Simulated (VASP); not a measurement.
# NiTe2 (Melonite) with PBEsol + U: from relaxation to properties, part 10 of 11

What structure and properties does PBEsol + U give NiTe2 (Melonite), and how near are they to the measured ones? The start is a cell from a database of measured crystal structures.

VASP 6.6.1, plane waves and PAW; the level of theory is named at each step.

Still holding for the runs below: This run allows spin, but its moments start at zero, where symmetry between the spins tends to hold them, although Ni can carry a moment. A U on the itinerant d states of such a compound is hard to justify; it moves the bands at the Fermi level.

So far. Step 10 (Band structure (PBEsol + U)): There is no gap at this level. Step 11 (Total and projected DOS (PBEsol + U)): The finer mesh and the other smearing move the Fermi level by +0.05 eV from the 8×8×5 run, one measure of the sampling error in the zero of the bands above. Of the states within 0.3 eV of the Fermi level, the largest shares in the PAW spheres are Te p 32 % and Ni d 29 %. The relaxed cell has a = 3.792, c = 5.100 Å (conventional setting).

The database entry behind the starting cell differs from later determinations by our own check (c about 0.7 % long), so it need not match the best structure at ambient conditions.

### 12. Zone-centre phonons (PBEsol + U)

Level of this step: PBEsol, DFT+U (Ni d 5 eV), zero-moment start; plane waves and PAW (Ni, Te) (VASP).

Zone-centre modes test whether the atoms sit at a minimum within this cell. IBRION = 6 takes the force constants from differences of forces between displaced cells, so the forces must be tight.

Contents of INCAR:

```
SYSTEM = NiTe2
PREC = Accurate
ENCUT = 400
EDIFF = 1E-08
NELM = 100
ISMEAR = 1
SIGMA = 0.2
LREAL = .FALSE.
ALGO = Normal
GGA = PS
NBANDS = 18
ISPIN = 2
MAGMOM = 0 -0 -0
LDAU = .TRUE.
LDAUTYPE = 2
LDAUL = 2 -1
LDAUU = 5 0
LDAUJ = 0 0
LDAUPRINT = 1
LASPH = .TRUE.
LMAXMIX = 4
LORBIT = 11
LWAVE = .FALSE.
LCHARG = .FALSE.
KPAR = 8
IBRION = 6
NFREE = 2
POTIM = 0.015
ISIF = 2
NSW = 1
```

Contents of POSCAR:

```
NiTe2
1.0
    3.7918420588      0.0000000000      0.0000000000
   -1.8959210294      3.2838315500      0.0000000000
    0.0000000000      0.0000000000      5.1002143523
Ni Te
1 2
Direct
    0.0000000000      0.0000000000      0.0000000000
    0.3333333333      0.6666666667      0.2531639661
    0.6666666667      0.3333333333      0.7468360339
```

Contents of KPOINTS:

```
Automatic mesh
0
Gamma
12 12 8
0 0 0
```

PAW data sets: Ni and Te (PBE family, release 64).

Run with:

```sh
$ mpirun -np 8 vasp_std
```

Log:

```text
[... set-up lines as in an earlier step ...]
 entering main loop
       N       E                     dE             d eps       ncg     rms          rms(c)
DAV:   1     0.103490302553E+03    0.10349E+03   -0.78656E+03  9472   0.930E+02
DAV:   2    -0.476275568421E+01   -0.10825E+03   -0.10428E+03 10224   0.210E+02
DAV:   3    -0.112154271965E+02   -0.64527E+01   -0.63688E+01 11534   0.608E+01
DAV:   4    -0.113333629116E+02   -0.11794E+00   -0.11783E+00 11982   0.784E+00
DAV:   5    -0.113358804132E+02   -0.25175E-02   -0.25174E-02 11560   0.113E+00    0.127E+01
DAV:   6    -0.113747732783E+02   -0.38893E-01   -0.31014E+00 10218   0.337E+01    0.850E+00
DAV:   7    -0.112421493240E+02    0.13262E+00   -0.30924E+00 11684   0.390E+01    0.640E+00
DAV:   8    -0.110509608692E+02    0.19119E+00   -0.10364E+00 10168   0.190E+01    0.116E+00
DAV:   9    -0.110560932485E+02   -0.51324E-02   -0.51426E-02 10488   0.224E+00    0.388E-01
DAV:  10    -0.110563432933E+02   -0.25004E-03   -0.33998E-03 13250   0.587E-01    0.126E-01
DAV:  11    -0.110564534549E+02   -0.11016E-03   -0.91038E-04 12356   0.306E-01    0.710E-02
DAV:  12    -0.110564449057E+02    0.85492E-05   -0.94038E-05 11008   0.139E-01    0.443E-02
DAV:  13    -0.110564686125E+02   -0.23707E-04   -0.25181E-05 14016   0.972E-02    0.146E-02
DAV:  14    -0.110564688874E+02   -0.27486E-06   -0.81618E-06 11752   0.359E-02    0.538E-03
DAV:  15    -0.110564691314E+02   -0.24401E-06   -0.44554E-07 14378   0.638E-03    0.401E-03
DAV:  16    -0.110564692322E+02   -0.10079E-06   -0.45571E-07 10934   0.152E-02    0.240E-03
DAV:  17    -0.110564692474E+02   -0.15221E-07   -0.79382E-08  9718   0.209E-03    0.536E-04
DAV:  18    -0.110564692532E+02   -0.58483E-08   -0.18178E-09  5214   0.590E-04
   1 F= -.11056469E+02 E0= -.11056538E+02  d E =0.205649E-03  mag=    -0.0000
 Found     4 degrees of freedom:
 Finite differences POTIM= 0.01500 DOF=   4
 bond charge predicted
       N       E                     dE             d eps       ncg     rms          rms(c)
DAV:   1    -0.110551526874E+02    0.13166E-02   -0.10818E+00 23758   0.627E+00    0.168E-01
DAV:   2    -0.110556060613E+02   -0.45337E-03   -0.52854E-03 25386   0.681E-01    0.925E-02
DAV:   3    -0.110556154101E+02   -0.93489E-05   -0.61244E-04 27232   0.459E-01    0.905E-02
DAV:   4    -0.110555431539E+02    0.72256E-04   -0.31720E-04 25746   0.344E-01    0.358E-02
DAV:   5    -0.110555364095E+02    0.67444E-05   -0.34035E-05 28428   0.567E-02    0.651E-03
DAV:   6    -0.110555363710E+02    0.38575E-07   -0.14099E-06 30210   0.947E-03    0.314E-03
DAV:   7    -0.110555363152E+02    0.55798E-07   -0.11119E-07 30182   0.246E-03    0.131E-03
DAV:   8    -0.110555363145E+02    0.69895E-09   -0.26350E-08 20450   0.109E-03
   2 F= -.11055536E+02 E0= -.11055607E+02  d E =0.212123E-03  mag=    -0.0000
[...]
3 F= -.11055536E+02 E0= -.11055607E+02  d E =0.212054E-03  mag=    -0.0000
[...]
4 F= -.11055633E+02 E0= -.11055706E+02  d E =0.219832E-03  mag=    -0.0000
[...]
5 F= -.11055633E+02 E0= -.11055706E+02  d E =0.219818E-03  mag=     0.0000
[...]
6 F= -.11056026E+02 E0= -.11056087E+02  d E =0.183413E-03  mag=     0.0000
[...]
7 F= -.11056026E+02 E0= -.11056087E+02  d E =0.183377E-03  mag=     0.0000
[...]
8 F= -.11054437E+02 E0= -.11054530E+02  d E =0.279293E-03  mag=    -0.0000
 Finite differences progress:
  Degree of freedom:   4/  4
  Displacement:        1/  2
  Total:               7/  8
 bond charge predicted
       N       E                     dE             d eps       ncg     rms          rms(c)
DAV:   1    -0.110558412791E+02   -0.14047E-02   -0.31932E-01  9548   0.306E+00    0.230E-01
DAV:   2    -0.110569312568E+02   -0.10900E-02   -0.11741E-02 10676   0.709E-01    0.122E-01
DAV:   3    -0.110569582782E+02   -0.27021E-04   -0.29294E-04 12380   0.277E-01    0.900E-02
DAV:   4    -0.110569579740E+02    0.30417E-06   -0.32248E-04 11144   0.342E-01    0.646E-02
DAV:   5    -0.110569433666E+02    0.14607E-04   -0.74756E-05 10980   0.175E-01    0.745E-03
DAV:   6    -0.110569438495E+02   -0.48290E-06   -0.52824E-06 10316   0.154E-02    0.608E-03
DAV:   7    -0.110569438481E+02    0.14402E-08   -0.19958E-07 13316   0.365E-03    0.398E-03
DAV:   8    -0.110569438627E+02   -0.14656E-07   -0.71598E-08 10532   0.391E-03    0.659E-04
DAV:   9    -0.110569438629E+02   -0.19713E-09   -0.79727E-09  5300   0.769E-04
   9 F= -.11056944E+02 E0= -.11056988E+02  d E =0.131641E-03  mag=     0.0000
 Finite differences progress:
  Degree of freedom:   4/  4
  Displacement:        2/  2
  Total:               8/  8
```

Run time: 11 min. Hardware: 8 MPI ranks of AMD EPYC 7R43, shared host; peak memory 9.1 GiB; 71 min of CPU time.

Parts of OUTCAR (step 12):

```text
   k-points           NKPTS =    131   k-points in BZ     NKDIM =    131   number of bands    NBANDS=     18

   NELECT =      22.0000    total number of electrons

atom =   1  type =  1  l = 2

 onsite density matrix

spin component  1

  0.8805  0.0000 -0.0000  0.0703  0.0000
  0.0000  0.8340  0.0000  0.0000  0.0703
 -0.0000  0.0000  0.9264 -0.0000 -0.0000
  0.0703  0.0000 -0.0000  0.8340  0.0000
  0.0000  0.0703 -0.0000  0.0000  0.8805

spin component  2

  0.8805 -0.0000  0.0000  0.0703 -0.0000
 -0.0000  0.8340 -0.0000  0.0000  0.0703
  0.0000 -0.0000  0.9264  0.0000 -0.0000
  0.0703  0.0000  0.0000  0.8340 -0.0000
 -0.0000  0.0703 -0.0000 -0.0000  0.8805

 occupancies and eigenvectors

  o =  0.7832  v =  0.0395 -0.8087  0.0000 -0.0547  0.5843  0.0000  0.0000  0.0000  0.0000  0.0000      0.0000  0.0000  0.0000  0.0000  0.0000  0.0000  0.0000  0.0000  0.0000  0.0000
  o =  0.7832  v = -0.5843 -0.0547 -0.0000  0.8087  0.0395  0.0000  0.0000  0.0000  0.0000  0.0000      0.0000  0.0000  0.0000  0.0000  0.0000  0.0000  0.0000  0.0000  0.0000  0.0000
  o =  0.7832  v =  0.0000  0.0000  0.0000  0.0000  0.0000 -0.2553 -0.7295  0.0000  0.3533  0.5271      0.0000  0.0000  0.0000  0.0000  0.0000  0.0000  0.0000  0.0000  0.0000  0.0000
  o =  0.7832  v =  0.0000  0.0000  0.0000  0.0000  0.0000  0.5271 -0.3533  0.0000 -0.7295  0.2553      0.0000  0.0000  0.0000  0.0000  0.0000  0.0000  0.0000  0.0000  0.0000  0.0000
  o =  0.9264  v = -0.0000 -0.0000 -1.0000 -0.0000 -0.0000  0.0000  0.0000  0.0000  0.0000  0.0000      0.0000  0.0000  0.0000  0.0000  0.0000  0.0000  0.0000  0.0000  0.0000  0.0000
  o =  0.9264  v =  0.0000  0.0000  0.0000  0.0000  0.0000  0.0000 -0.0000 -1.0000  0.0000 -0.0000      0.0000  0.0000  0.0000  0.0000  0.0000  0.0000  0.0000  0.0000  0.0000  0.0000
  o =  0.9313  v =  0.0000  0.0000  0.0000  0.0000  0.0000 -0.2638 -0.5537  0.0000 -0.1906 -0.7664      0.0000  0.0000  0.0000  0.0000  0.0000  0.0000  0.0000  0.0000  0.0000  0.0000
  o =  0.9313  v =  0.0000  0.0000  0.0000  0.0000  0.0000  0.7664 -0.1906  0.0000  0.5537 -0.2638      0.0000  0.0000  0.0000  0.0000  0.0000  0.0000  0.0000  0.0000  0.0000  0.0000
  o =  0.9313  v =  0.7219 -0.2664 -0.0000  0.5215 -0.3687  0.0000  0.0000  0.0000  0.0000  0.0000      0.0000  0.0000  0.0000  0.0000  0.0000  0.0000  0.0000  0.0000  0.0000  0.0000
  o =  0.9313  v =  0.3687  0.5215 -0.0000  0.2664  0.7219  0.0000  0.0000  0.0000  0.0000  0.0000      0.0000  0.0000  0.0000  0.0000  0.0000  0.0000  0.0000  0.0000  0.0000  0.0000

 E-fermi :   8.8392

 spin component 1
 k-point     1 :       0.0000    0.0000    0.0000
  band No.  band energies     occupation
    ...
      4       4.6297      1.00000
      5       4.6297      1.00000
      6       5.7920      1.00000
      7       5.7920      1.00000
      8       6.3035      1.00000
      9       9.3176     -0.00185
     10       9.3176     -0.00185
     11       9.7069     -0.00000
     12       9.7069     -0.00000
     13      11.5985     -0.00000
    ...

 k-point     2 :       0.0833    0.0000    0.0000
  band No.  band energies     occupation
    ...
      6       5.7655      1.00000
      7       5.7779      1.00000
      8       6.2812      1.00000
      9       8.3747      1.00247
     10       8.7288      0.89735
     11       9.6861     -0.00000
     12      10.2125     -0.00000
     13      11.4644     -0.00000
     14      12.9340      0.00000
     15      14.8181      0.00000
    ...

  Total        0.0408797      0.0408797      0.1599240      0.0000000      0.0000000      0.0000000
  in kB        1.0313333      1.0313333      4.0346379      0.0000000      0.0000000      0.0000000
  external PRESSURE =       2.0324348 kB  Pullay stress =       0.0000000 kB

 POSITION                                       TOTAL-FORCE (eV/Angst)
 -----------------------------------------------------------------------------------
      0.00000      0.00000      0.00000         0.000000     -0.000000     -0.056767
[...]
FREE ENERGIE OF THE ION-ELECTRON SYSTEM (eV)
  ---------------------------------------------------
  free  energy   TOTEN  =       -11.0569438629 eV

  energy  without entropy=      -11.0570755042  energy(sigma->0) =      -11.05698774

 Eigenvectors and eigenvalues of the dynamical matrix
 ----------------------------------------------------

   1 f  =    6.525043 THz    40.998052 2PiTHz  217.651993 cm-1    26.985396 meV
             X         Y         Z           dx          dy          dz
      0.000000  0.000000  0.000000    -0.901391    0.000003   -0.000000
     -0.000000  2.189221  1.291190     0.306182   -0.000001    0.000000
      1.895921  1.094611  3.809024     0.306182   -0.000001    0.000000

   2 f  =    6.525043 THz    40.998052 2PiTHz  217.651993 cm-1    26.985396 meV
             X         Y         Z           dx          dy          dz
      0.000000  0.000000  0.000000    -0.000003   -0.901391    0.000000
     -0.000000  2.189221  1.291190     0.000001    0.306182   -0.000000
      1.895921  1.094611  3.809024     0.000001    0.306182   -0.000000

   3 f  =    6.183674 THz    38.853168 2PiTHz  206.265154 cm-1    25.573608 meV
             X         Y         Z           dx          dy          dz
      0.000000  0.000000  0.000000     0.000000   -0.000000   -0.901324
     -0.000000  2.189221  1.291190    -0.000000    0.000000    0.306281
      1.895921  1.094611  3.809024     0.000000    0.000000    0.306281

   4 f  =    4.399761 THz    27.644513 2PiTHz  146.760225 cm-1    18.195941 meV
             X         Y         Z           dx          dy          dz
      0.000000  0.000000  0.000000     0.000000   -0.000000   -0.000000
     -0.000000  2.189221  1.291190    -0.000000    0.000000    0.707107
      1.895921  1.094611  3.809024     0.000000    0.000000   -0.707107

   5 f  =    2.670276 THz    16.777836 2PiTHz   89.070805 cm-1    11.043367 meV
             X         Y         Z           dx          dy          dz
      0.000000  0.000000  0.000000    -0.000000   -0.000000    0.000000
     -0.000000  2.189221  1.291190    -0.707107   -0.000005    0.000000
      1.895921  1.094611  3.809024     0.707107    0.000005    0.000000

   6 f  =    2.670276 THz    16.777836 2PiTHz   89.070805 cm-1    11.043367 meV
             X         Y         Z           dx          dy          dz
      0.000000  0.000000  0.000000     0.000000    0.000000   -0.000000
     -0.000000  2.189221  1.291190    -0.000005    0.707107   -0.000000
      1.895921  1.094611  3.809024     0.000005   -0.707107   -0.000000

   7 f/i=    0.004333 THz     0.027227 2PiTHz    0.144543 cm-1     0.017921 meV
             X         Y         Z           dx          dy          dz
      0.000000  0.000000  0.000000    -0.268650   -0.339590   -0.000000
     -0.000000  2.189221  1.291190    -0.395449   -0.499873   -0.000000
      1.895921  1.094611  3.809024    -0.395449   -0.499873   -0.000000

   8 f/i=    0.004333 THz     0.027227 2PiTHz    0.144543 cm-1     0.017921 meV
             X         Y         Z           dx          dy          dz
      0.000000  0.000000  0.000000    -0.339590    0.268650   -0.000000
     -0.000000  2.189221  1.291190    -0.499873    0.395449   -0.000000
      1.895921  1.094611  3.809024    -0.499873    0.395449   -0.000000

   9 f/i=    0.005068 THz     0.031841 2PiTHz    0.169040 cm-1     0.020958 meV
             X         Y         Z           dx          dy          dz
      0.000000  0.000000  0.000000    -0.000000   -0.000000    0.433146
     -0.000000  2.189221  1.291190    -0.000000   -0.000000    0.637332
      1.895921  1.094611  3.809024    -0.000000   -0.000000    0.637332

 ELASTIC MODULI CONTR FROM IONIC RELAXATION (kBar)
 Direction    XX          YY          ZZ          XY          YZ          ZX
 --------------------------------------------------------------------------------
 XX        -198.4691    -61.6049   -212.0225     -0.0000    128.5682      0.0000
 YY         -61.6049   -198.4691   -212.0225      0.0000   -128.5682     -0.0000
 ZZ        -212.0225   -212.0225   -345.6979     -0.0000      0.0000      0.0000
 XY          -0.0000      0.0000     -0.0000    -68.4321      0.0000    128.5680
 YZ         128.5682   -128.5682      0.0000      0.0000   -241.5503     -0.0000
 ZX           0.0000     -0.0000      0.0000    128.5680     -0.0000   -241.5494
 --------------------------------------------------------------------------------

 magnetization (x)
# of ion       s       p       d       tot
------------------------------------------
    1        0.000  -0.000   0.000   0.000
    2       -0.000   0.000   0.000   0.000
    3       -0.000   0.000   0.000   0.000
--------------------------------------------------
tot         -0.000   0.000   0.000   0.000

[... 7 parts as in an earlier step ...]

[... 9 further parts left out ...]
```

The last energy, forces, stress and levels in OUTCAR belong to the last displaced cell, not to the cell of POSCAR.

This step gave:

```
bands                     : 18
pressure of the cell      : -0.03692 GPa
largest force of the cell : 0.08363 eV/Å
```

Modes at Γ, with each element's share of the kinetic energy:

```csv
mode,frequency (cm⁻¹),symmetry,Ni %,Te %
1,-0.2,acoustic,19,81
2,-0.1,acoustic,19,81
3,-0.1,acoustic,19,81
4,89.1,Eg,0,100
5,89.1,Eg,0,100
6,146.8,A1g,0,100
7,206.3,A2u,81,19
8,217.7,Eu,81,19
9,217.7,Eu,81,19
```

Displacements in mode 4 (89.1 cm⁻¹), the largest set to 1:
```
Ni1  0.00  0.00  0.00
Te2  0.00  1.00  0.00
Te3  0.00 -1.00  0.00
```

Displacements in mode 8 (217.7 cm⁻¹), the largest set to 1:
```
Ni1  0.00 -1.00  0.00
Te2  0.00  0.23  0.00
Te3  0.00  0.23  0.00
```

The three acoustic modes lie within 0.2 cm⁻¹ of zero, and all others are real. By the characters of their eigenvectors the optical modes sort into (cm⁻¹) Raman active: Eg 89, A1g 147; infrared active: A2u 206, Eu 218. With a centre of inversion no mode is active in both.

(Continued in part 11 of 11.)

[Lines on the potential files, build, host, timing and source positions are cut from VASP's logs without a mark.]

[Logs are printed without paths, hosts, clocks, repeated set-up lines and the standing remarks that a program may print on its own settings, such as how far it seeks lower states.]

[Hosts, paths, dates, database ids (printed as entryN), source tags and the programs' standing remarks are cut or masked in the printed files.]

[A measured line is paired with the nearest computed mode of its activity, which favours agreement.]

[In band tables of VASP the shares of atoms and orbitals are scaled to a sum of 1 inside the atoms' spheres.]
